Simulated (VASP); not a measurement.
A 71-atom supercell of SnO2 (rutile) holds O vacancy in charge state +2. It is relaxed twice, with the total moment held at 0 and at 2 μB. All values below come from PBE GGA, VASP's PBE PAW potentials (set 64) (plane waves; VASP). Settings: PREC = Normal, LREAL = Auto, ISYM = 0, NELECT = 376.0, EDIFF = 1E-5, 400 eV cut-off, 1×1×1 Γ-centred mesh, Gaussian smearing of 0.050 eV, potentials Sn O.

The cell is charged, with a uniform compensating background. The supercell is sampled at Γ alone, which is coarse: total energies, pressure and levels can be off, energies of defects by several tenths of an eV.

Task: Which spin state lies lower, and by how much?

Result: The state with 0 μB lies lower, by 0.38 eV.

The cell is a supercell with a defect, built from SnO2 (rutile).
